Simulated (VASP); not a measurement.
Calculation: PBE GGA, VASP's PBE PAW potentials (set 64) (plane waves; VASP).

VASP input:

**INCAR**
```
! general
SYSTEM   =  Ga36P35
PREC     =  Normal
ENCUT    =  400   ! plane-wave cut-off (eV)
LREAL    =  Auto   ! projection in real space or not
LASPH    =  .True.   ! aspherical one-centre terms
ISYM     =  0

! electronic loop
EDIFF    =  1E-5   ! SCF stop (eV)
NELM     =  100   ! most electronic steps
NELMIN   =  4
ALGO     =  Fast   ! Davidson, then RMM-DIIS
LMAXMIX  =  4

! smearing
ISMEAR   =  0
SIGMA    =  0.05   ! width (eV)

! functional
GGA      =  PE   ! PBE

! spin
ISPIN    =  2
NUPDOWN  =  1

! ions
IBRION   =  2   ! conjugate gradients
NSW      =  60   ! most ionic steps
ISIF     =  2
EDIFFG   =  -0.03

! output
LWAVE    =  .False.
LCHARG   =  .False.
LORBIT   =  10
```

**POSCAR**
```
Ga36P35
1.0
 11.7030161666   0.0000000000   0.0000000000
 -5.8515080833  10.1351089425   0.0000000000
  0.0000000000   0.0000000000  12.8542511904
Ga P
36 35
Cart
  1.9505007439   1.1261220897   3.2138841539
 -0.0000000000   2.2522441794   0.0003213563
  1.9505007439   1.1261220897   9.6410097491
 -0.0000000000   2.2522441794   6.4274469515
 -0.0000000000   4.5044883588   3.2138841539
 -1.9505065954   5.6306205837   0.0003213563
 -0.0000000000   4.5044883588   9.6410097491
 -1.9505065954   5.6306205837   6.4274469515
 -1.9505065954   7.8828647631   3.2138841539
 -3.9010073394   9.0089868528   0.0003213563
 -1.9505065954   7.8828647631   9.6410097491
 -3.9010073394   9.0089868528   6.4274469515
  5.8515139348   1.1261220897   3.2138841539
  3.9010014879   2.2522441794   0.0003213563
  5.8515139348   1.1261220897   9.6410097491
  3.9240622812   2.2821326157   6.4585028224
  3.9203290191   4.5302214004   3.2492976159
  1.9504948924   5.6306205837   0.0003213563
  3.9010131909   4.5044883588   9.6410097491
  1.9402079412   5.6794109981   6.3956583883
  1.9505065954   7.8828647631   3.2138841539
 -0.0000058515   9.0089868528   0.0003213563
  1.9505065954   7.8828647631   9.6410097491
 -0.0000058515   9.0089868528   6.4274469515
  9.7525154227   1.1261220897   3.2138841539
  7.8020146787   2.2522441794   0.0003213563
  9.7525154227   1.1261220897   9.6410097491
  7.8020146787   2.2522441794   6.4274469515
  7.8020146787   4.5044883588   3.2138841539
  5.8515080833   5.6306205837   0.0003213563
  7.8020146787   4.5044883588   9.6410097491
  5.8826498093   5.6292219386   6.4348895629
  5.8515080833   7.8828647631   3.2138841539
  3.9010073394   9.0089868528   0.0003213563
  5.8515080833   7.8828647631   9.6410097491
  3.9010073394   9.0089868528   6.4274469515
  1.9505007439   1.1261220897   5.6169864139
 -0.0000000000   2.2522441794   2.4034236163
  1.9505007439   1.1261220897  12.0441120091
 -0.0000000000   2.2522441794   8.8305492115
 -0.0000000000   4.5044883588   5.6169864139
 -1.9505065954   5.6306205837   2.4034236163
 -0.0000000000   4.5044883588  12.0441120091
 -1.9505065954   5.6306205837   8.8305492115
 -1.9505065954   7.8828647631   5.6169864139
 -3.9010073394   9.0089868528   2.4034236163
 -1.9505065954   7.8828647631  12.0441120091
 -3.9010073394   9.0089868528   8.8305492115
  5.8515139348   1.1261220897   5.6169864139
  3.9010014879   2.2522441794   2.4034236163
  5.8515139348   1.1261220897  12.0441120091
  3.9010014879   2.2522441794   8.8305492115
  1.9504948924   5.6306205837   2.4034236163
  3.9010131909   4.5044883588  12.0441120091
  1.9504948924   5.6306205837   8.8305492115
  1.9505065954   7.8828647631   5.6169864139
 -0.0000058515   9.0089868528   2.4034236163
  1.9505065954   7.8828647631  12.0441120091
 -0.0000058515   9.0089868528   8.8305492115
  9.7525154227   1.1261220897   5.6169864139
  7.8020146787   2.2522441794   2.4034236163
  9.7525154227   1.1261220897  12.0441120091
  7.8020146787   2.2522441794   8.8305492115
  7.8020146787   4.5044883588   5.6169864139
  5.8515080833   5.6306205837   2.4034236163
  7.8020146787   4.5044883588  12.0441120091
  5.8515080833   5.6306205837   8.8305492115
  5.8515080833   7.8828647631   5.6169864139
  3.9010073394   9.0089868528   2.4034236163
  5.8515080833   7.8828647631  12.0441120091
  3.9010073394   9.0089868528   8.8305492115
```

### KPOINTS
```
Automatic mesh
0
Gamma
1 1 1
0 0 0
```

POTCAR, in this order: Ga P (PBE.64 set). Program: vasp_gam. The INCAR's line for the spin-polarised start is left out here.

What VASP printed:

OSZICAR:
```
...
RMM:   6    -0.310940478260E+03   -0.45312E-05   -0.47842E-05   553   0.136E-02
   3 F= -.31094048E+03 E0= -.31094048E+03  d E =-.978387E-01  mag=     1.0000
       N       E                     dE             d eps       ncg     rms          rms(c)
DAV:   1    -0.310940626421E+03   -0.15269E-03   -0.10600E-02   838   0.175E-01    0.636E-02
RMM:   2    -0.310940697871E+03   -0.71449E-04   -0.85458E-04   712   0.580E-02    0.172E-02
RMM:   3    -0.310940708266E+03   -0.10395E-04   -0.13880E-04   721   0.247E-02    0.127E-02
RMM:   4    -0.310940708218E+03    0.47872E-07   -0.24091E-05   463   0.106E-02
   4 F= -.31094071E+03 E0= -.31094071E+03  d E =-.980686E-01  mag=     1.0000
       N       E                     dE             d eps       ncg     rms          rms(c)
DAV:   1    -0.310963392682E+03   -0.22684E-01   -0.38005E-01   720   0.104E+00    0.323E-01
RMM:   2    -0.310965480049E+03   -0.20874E-02   -0.25461E-02   712   0.317E-01    0.887E-02
RMM:   3    -0.310965930100E+03   -0.45005E-03   -0.47602E-03   742   0.139E-01    0.719E-02
RMM:   4    -0.310965950844E+03   -0.20744E-04   -0.70566E-04   738   0.581E-02    0.560E-02
RMM:   5    -0.310965941305E+03    0.95383E-05   -0.26543E-04   714   0.306E-02    0.175E-02
RMM:   6    -0.310965946304E+03   -0.49982E-05   -0.57520E-05   622   0.152E-02
   5 F= -.31096595E+03 E0= -.31096595E+03  d E =-.252381E-01  mag=     1.0000
       N       E                     dE             d eps       ncg     rms          rms(c)
DAV:   1    -0.310976040145E+03   -0.10099E-01   -0.13966E+00   732   0.200E+00    0.619E-01
RMM:   2    -0.310983846854E+03   -0.78067E-02   -0.94940E-02   712   0.611E-01    0.170E-01
RMM:   3    -0.310985549186E+03   -0.17023E-02   -0.17729E-02   743   0.269E-01    0.141E-01
RMM:   4    -0.310985622884E+03   -0.73698E-04   -0.25918E-03   739   0.112E-01    0.109E-01
RMM:   5    -0.310985597292E+03    0.25592E-04   -0.98802E-04   714   0.590E-02    0.341E-02
RMM:   6    -0.310985617519E+03   -0.20227E-04   -0.22775E-04   753   0.293E-02    0.222E-02
RMM:   7    -0.310985602001E+03    0.15518E-04   -0.66755E-05   654   0.143E-02    0.144E-02
RMM:   8    -0.310985606048E+03   -0.40467E-05   -0.54771E-05   587   0.100E-02
   6 F= -.31098561E+03 E0= -.31098561E+03  d E =-.448978E-01  mag=     1.0000
       N       E                     dE             d eps       ncg     rms          rms(c)
DAV:   1    -0.310998369620E+03   -0.12768E-01   -0.58078E-01   736   0.127E+00    0.387E-01
RMM:   2    -0.311001406854E+03   -0.30372E-02   -0.38048E-02   712   0.381E-01    0.110E-01
RMM:   3    -0.311002037978E+03   -0.63112E-03   -0.72150E-03   742   0.167E-01    0.942E-02
RMM:   4    -0.311002057439E+03   -0.19461E-04   -0.10826E-03   747   0.691E-02    0.740E-02
RMM:   5    -0.311002027460E+03    0.29979E-04   -0.46964E-04   715   0.380E-02    0.222E-02
RMM:   6    -0.311002037383E+03   -0.99232E-05   -0.10937E-04   717   0.195E-02    0.163E-02
RMM:   7    -0.311002030187E+03    0.71960E-05   -0.27042E-05   469   0.903E-03
   7 F= -.31100203E+03 E0= -.31100203E+03  d E =-.164241E-01  mag=     1.0000
       N       E                     dE             d eps       ncg     rms          rms(c)
DAV:   1    -0.311001734905E+03    0.30248E-03   -0.43125E-01   744   0.109E+00    0.334E-01
RMM:   2    -0.311004040224E+03   -0.23053E-02   -0.28557E-02   712   0.330E-01    0.952E-02
RMM:   3    -0.311004499775E+03   -0.45955E-03   -0.53007E-03   740   0.145E-01    0.819E-02
RMM:   4    -0.311004513464E+03   -0.13690E-04   -0.81272E-04   751   0.599E-02    0.644E-02
RMM:   5    -0.311004490099E+03    0.23365E-04   -0.34452E-04   713   0.327E-02    0.191E-02
RMM:   6    -0.311004497197E+03   -0.70980E-05   -0.80069E-05   676   0.169E-02
   8 F= -.31100450E+03 E0= -.31100450E+03  d E =-.188911E-01  mag=     1.0000
       N       E                     dE             d eps       ncg     rms          rms(c)
DAV:   1    -0.311004735363E+03   -0.24526E-03   -0.33483E-02   752   0.303E-01    0.907E-02
RMM:   2    -0.311004899557E+03   -0.16419E-03   -0.20350E-03   712   0.890E-02    0.253E-02
RMM:   3    -0.311004931187E+03   -0.31630E-04   -0.36811E-04   737   0.385E-02    0.199E-02
RMM:   4    -0.311004933384E+03   -0.21971E-05   -0.59369E-05   587   0.160E-02
   9 F= -.31100493E+03 E0= -.31100493E+03  d E =-.193273E-01  mag=     1.0000
       N       E                     dE             d eps       ncg     rms          rms(c)
DAV:   1    -0.311007886516E+03   -0.29553E-02   -0.25718E-01   720   0.850E-01    0.279E-01
RMM:   2    -0.311009295609E+03   -0.14091E-02   -0.17120E-02   712   0.264E-01    0.701E-02
RMM:   3    -0.311009577536E+03   -0.28193E-03   -0.32182E-03   742   0.116E-01    0.651E-02
RMM:   4    -0.311009588907E+03   -0.11371E-04   -0.50083E-04   751   0.486E-02    0.534E-02
RMM:   5    -0.311009568988E+03    0.19919E-04   -0.20863E-04   711   0.260E-02    0.140E-02
RMM:   6    -0.311009573773E+03   -0.47845E-05   -0.47248E-05   568   0.135E-02
  10 F= -.31100957E+03 E0= -.31100957E+03  d E =-.464039E-02  mag=     1.0000
       N       E                     dE             d eps       ncg     rms          rms(c)
DAV:   1    -0.311009487249E+03    0.81739E-04   -0.38541E-02   760   0.330E-01    0.111E-01
RMM:   2    -0.311009707748E+03   -0.22050E-03   -0.27224E-03   712   0.105E-01    0.289E-02
RMM:   3    -0.311009757386E+03   -0.49638E-04   -0.54292E-04   750   0.468E-02    0.282E-02
RMM:   4    -0.311009758698E+03   -0.13118E-05   -0.76555E-05   655   0.192E-02
  11 F= -.31100976E+03 E0= -.31100976E+03  d E =-.482531E-02  mag=     1.0000
       N       E                     dE             d eps       ncg     rms          rms(c)
DAV:   1    -0.311009770781E+03   -0.13395E-04   -0.37661E-03   752   0.104E-01    0.333E-02
RMM:   2    -0.311009794530E+03   -0.23749E-04   -0.26667E-04   712   0.327E-02    0.718E-03
RMM:   3    -0.311009797727E+03   -0.31972E-05   -0.37958E-05   511   0.135E-02    0.624E-03
RMM:   4    -0.311009797834E+03   -0.10763E-06   -0.56340E-06   412   0.532E-03
  12 F= -.31100980E+03 E0= -.31100980E+03  d E =-.486445E-02  mag=     1.0000
       N       E                     dE             d eps       ncg     rms          rms(c)
DAV:   1    -0.311010927049E+03   -0.11293E-02   -0.10648E-01   712   0.556E-01    0.180E-01
RMM:   2    -0.311011510400E+03   -0.58335E-03   -0.68961E-03   712   0.172E-01    0.456E-02
RMM:   3    -0.311011636212E+03   -0.12581E-03   -0.13467E-03   748   0.760E-02    0.442E-02
RMM:   4    -0.311011635835E+03    0.37644E-06   -0.17842E-04   731   0.311E-02    0.331E-02
RMM:   5    -0.311011630432E+03    0.54029E-05   -0.10059E-04   704   0.179E-02    0.960E-03
RMM:   6    -0.311011631275E+03   -0.84259E-06   -0.16678E-05   434   0.873E-03
  13 F= -.31101163E+03 E0= -.31101163E+03  d E =-.183344E-02  mag=     1.0000
       N       E                     dE             d eps       ncg     rms          rms(c)
DAV:   1    -0.311011566504E+03    0.63929E-04   -0.36698E-02   752   0.327E-01    0.108E-01
RMM:   2    -0.311011772632E+03   -0.20613E-03   -0.24841E-03   712   0.102E-01    0.283E-02
RMM:   3    -0.311011822275E+03   -0.49644E-04   -0.51629E-04   757   0.459E-02    0.280E-02
RMM:   4    -0.311011821408E+03    0.86708E-06   -0.61452E-05   629   0.185E-02
  14 F= -.31101182E+03 E0= -.31101182E+03  d E =-.202357E-02  mag=     1.0000
       N       E                     dE             d eps       ncg     rms          rms(c)
DAV:   1    -0.311012299929E+03   -0.47765E-03   -0.10456E-01   712   0.550E-01    0.166E-01
RMM:   2    -0.311012794909E+03   -0.49498E-03   -0.60481E-03   712   0.162E-01    0.450E-02
RMM:   3    -0.311012921172E+03   -0.12626E-03   -0.13486E-03   762   0.732E-02    0.464E-02
RMM:   4    -0.311012921633E+03   -0.46161E-06   -0.16098E-04   726   0.291E-02    0.354E-02
RMM:   5    -0.311012916005E+03    0.56287E-05   -0.98035E-05   701   0.175E-02
  15 F= -.31101292E+03 E0= -.31101292E+03  d E =-.109460E-02  mag=     1.0000
```

### OUTCAR
```
------------------------ aborting loop because EDIFF is reached ----------------------------------------
  FORCE on cell =-STRESS in cart. coord.  units (eV):
  Direction    XX          YY          ZZ          XY          YZ          ZX
  --------------------------------------------------------------------------------------
  Total        8.3362615      8.2741266     -9.0704367     -0.0212694     -0.0349263     -0.0055742
  in kB        8.7600968      8.6948027     -9.5315992     -0.0223508     -0.0367021     -0.0058576
  external PRESSURE =       2.6411001 kB  Pullay stress =       0.0000000 kB
  volume of cell :     1524.66
      direct lattice vectors                 reciprocal lattice vectors
    11.703016167  0.000000000  0.000000000     0.085448058  0.049333461  0.000000000
    -5.851508083 10.135108943  0.000000000     0.000000000  0.098666922  0.000000000
     0.000000000  0.000000000 12.854251190     0.000000000  0.000000000  0.077795275
  FREE ENERGIE OF THE ION-ELECTRON SYSTEM (eV)
  ---------------------------------------------------
  free  energy   TOTEN  =      -311.0129160045 eV

  energy  without entropy=     -311.0129160045  energy(sigma->0) =     -311.01291600

 total charge

# of ion       s       p       d       tot
------------------------------------------
    1        1.046   1.230   0.158   2.434
    2        1.047   1.226   0.158   2.431
    3        1.048   1.219   0.157   2.424
    4        1.047   1.225   0.156   2.428
    5        1.046   1.230   0.158   2.434
    6        1.048   1.220   0.157   2.425
    7        1.047   1.218   0.157   2.422
    8        1.062   1.173   0.146   2.382
    9        1.046   1.225   0.157   2.428
   10        1.048   1.219   0.157   2.424
   11        1.048   1.223   0.158   2.428
   12        1.061   1.171   0.146   2.379
   13        1.046   1.230   0.158   2.434
   14        1.051   1.216   0.156   2.423
   15        1.047   1.218   0.157   2.423
   16        1.100   1.008   0.111   2.219
   17        1.150   0.957   0.100   2.207
   18        1.051   1.216   0.157   2.424
   19        1.051   1.222   0.157   2.430
   20        1.100   1.010   0.111   2.221
   21        1.046   1.230   0.158   2.435
   22        1.048   1.220   0.157   2.425
   23        1.047   1.218   0.157   2.422
   24        1.062   1.174   0.147   2.382
   25        1.045   1.222   0.157   2.424
   26        1.047   1.224   0.158   2.429
   27        1.048   1.224   0.158   2.430
   28        1.047   1.225   0.156   2.429
   29        1.046   1.231   0.159   2.435
   30        1.051   1.217   0.157   2.424
   31        1.047   1.218   0.157   2.423
   32        1.100   1.012   0.112   2.223
   33        1.046   1.230   0.158   2.435
   34        1.047   1.224   0.158   2.429
   35        1.047   1.218   0.157   2.423
   36        1.047   1.226   0.156   2.429
   37        1.022   1.494   0.000   2.517
   38        1.009   1.531   0.000   2.539
   39        1.010   1.528   0.000   2.538
   40        1.009   1.532   0.000   2.540
   41        1.022   1.495   0.000   2.517
   42        1.010   1.529   0.000   2.538
   43        1.010   1.527   0.000   2.538
   44        1.010   1.528   0.000   2.538
   45        1.012   1.527   0.000   2.539
   46        1.010   1.528   0.000   2.538
   47        1.010   1.529   0.000   2.539
   48        1.010   1.528   0.000   2.538
   49        1.022   1.495   0.000   2.517
   50        1.019   1.514   0.000   2.533
   51        1.010   1.527   0.000   2.538
   52        1.014   1.521   0.000   2.535
   53        1.019   1.515   0.000   2.533
   54        1.009   1.531   0.000   2.540
   55        1.013   1.521   0.000   2.535
   56        1.022   1.495   0.000   2.517
   57        1.010   1.528   0.000   2.538
   58        1.010   1.527   0.000   2.537
   59        1.010   1.528   0.000   2.538
   60        1.012   1.526   0.000   2.538
   61        1.009   1.530   0.000   2.539
   62        1.009   1.530   0.000   2.539
   63        1.009   1.531   0.000   2.540
   64        1.022   1.495   0.000   2.517
   65        1.019   1.515   0.000   2.534
   66        1.010   1.528   0.000   2.538
   67        1.013   1.521   0.000   2.535
   68        1.022   1.495   0.000   2.517
   69        1.009   1.530   0.000   2.539
   70        1.010   1.527   0.000   2.538
   71        1.009   1.531   0.000   2.540
--------------------------------------------------
tot         73.474  96.208   5.434 175.115

 magnetization (x)

# of ion       s       p       d       tot
------------------------------------------
    1       -0.000  -0.000   0.001  -0.000
    2       -0.000   0.001   0.001   0.001
    3       -0.000   0.003   0.001   0.004
    4        0.000   0.000   0.000   0.001
    5       -0.000  -0.000   0.001  -0.000
    6        0.003  -0.000   0.000   0.003
    7       -0.000   0.003   0.001   0.004
    8        0.001   0.001   0.000   0.002
    9       -0.000   0.001   0.001   0.001
   10        0.003  -0.000   0.000   0.003
...
```
(Selected blocks of OUTCAR.)

CONTCAR:
```
Ga36P35
   1.00000000000000
    11.7030161665999994    0.0000000000000000    0.0000000000000000
    -5.8515080832999997   10.1351089425000005    0.0000000000000000
     0.0000000000000000    0.0000000000000000   12.8542511903999994
  Ga              P
    36    35
Direct
     0.2238906796359653    0.1120504230298883    0.2486463185355270
     0.1115738639168346    0.2224114169729859    0.9998725127667080
     0.2222757726061758    0.1118047983561423    0.7500225216252698
     0.1111222691561015    0.2222528752524855    0.5000736620717323
     0.2239059917381147    0.4454805360194792    0.2484284297588615
     0.1109849252789263    0.5551190527026486    0.9999323112748802
     0.2221999088744952    0.4439026005290461    0.7499195035303670
     0.1116951295289133    0.5565810821789369    0.5005430015989719
     0.2223673387417350    0.7779162592235158    0.2489181947695993
     0.1111172591528744    0.8892821188829735    0.9999505578630646
     0.2222699532712484    0.7779654625103158    0.7505349649611266
     0.1117219987330923    0.8886707627431547    0.5004924473759862
     0.5548655430327473    0.1120581391463373    0.2486397428363346
     0.4442998089595230    0.2219296861069543    0.0015196771225031
     0.5562589041962247    0.1118002426076209    0.7498896605699006
     0.4495100086781336    0.2316073505839250    0.5001833712967884
     0.5557623372317660    0.4447113097378139    0.2674890839825313
     0.4443430822722780    0.5558392251850057    0.0016000704536079
     0.5556721395983097    0.4446117399777754    0.7528820322113297
     0.4489306294372028    0.5516866440773696    0.5002761431051440
     0.5547413533312459    0.7763561525243998    0.2484115497257781
     0.4448995639981704    0.8892748471572804    0.0000008891087254
     0.5561555530417592    0.7780588578379258    0.7498788717601912
     0.4437802011121630    0.8887613138354087    0.5005509067316863
     0.8890253586182195    0.1111203480880149    0.2488443289956033
     0.7775791426980300    0.2224126475731370    0.9998934062173451
     0.8889213277902096    0.1111687558442701    0.7505899844815419
     0.7783693595290810    0.2221869887317132    0.4998046215264325
     0.8883772052907822    0.4454988481690506    0.2483962150439767
     0.7783544842108826    0.5558147467933862    0.0015708010152446
     0.8884547444369435    0.4437458569161727    0.7500049582205008
     0.7698072974898321    0.5513966098821362    0.5004651209499588
     0.8880668501467130    0.7761992521935316    0.2484433197815795
     0.7777009084637926    0.8885380523105504    0.9997168702849942
     0.8885956667235178    0.7780112323847352    0.7499436556644168
     0.7780889607963475    0.8893069607081876    0.4998323607044673
     0.2258273763992591    0.1149220923639789    0.4359398946188911
     0.1116855771976314    0.2226024973373950    0.1865330236157036
     0.2225450901848251    0.1114313518102985    0.9364244932699142
     0.1108030168584826    0.2220770142304206    0.6864071100160221
     0.2254431003716843    0.4443960603824621    0.4358696199717501
     0.1110346758919065    0.5553086542255540    0.1867702980193421
     0.2226230484687102    0.4444729046002513    0.9364479316405099
     0.1112455036408571    0.5558009489227089    0.6868919431758856
     0.2224429073723265    0.7779598985184107    0.4357916230331021
     0.1109877528210514    0.8892188759829760    0.1868862332282617
     0.2223316634092820    0.7777919377840358    0.9372422827638257
     0.1113506642968244    0.8890599017275623    0.6868696901899120
     0.5561629714201423    0.1147277393217386    0.4359547731138479
     0.4457646908175610    0.2248607598428897    0.1881048560531599
     0.5555851540429029    0.1113957916726816    0.9363824992309352
     0.4450565653550956    0.2234730936309178    0.6865717462477839
     0.4457879926598654    0.5546338372963954    0.1881440124130092
     0.5557329218960807    0.4446258949872541    0.9384982004774802
     0.4450714254922603    0.5551805061625552    0.6866240346208554
     0.5559223082857577    0.7749849223312720    0.4358517347585520
     0.4449613781315085    0.8893724970931531    0.1868585494618514
     0.5555280414578599    0.7775961583156168    0.9364075436853715
     0.4443558651024554    0.8890317444452077    0.6868270638998212
     0.8891804106969751    0.1110812786106756    0.4358603852090854
     0.7776841536562697    0.2225464695441418    0.1866436958156648
     0.8890275951879869    0.1112227786717090    0.9369816522544332
     0.7780395802001004    0.2220741615656072    0.6862533207969457
     0.8858123242899022    0.4442999856678783    0.4357845330782805
     0.7756032833404182    0.5545383266416213    0.1881269409919385
     0.8887176580001863    0.4444522051868093    0.9365035309041878
     0.7768914574141165    0.5550659319095331    0.6866917156081834
     0.8855988730572127    0.7746407021493349    0.4358744610099651
     0.7775790188130233    0.8885027210624801    0.1864341273599324
     0.8888073648981499    0.7775316041830289    0.9363921886292790
     0.7780520671529768    0.8893055550471751    0.6862942229135532
```

The supercell is sampled at Γ alone, which is coarse: total energies, pressure and levels can be off, energies of defects by several tenths of an eV. The run has a spin-polarised start.

The cell is a supercell with a defect, built from a database entry that may be metastable or hypothetical: vac_P.
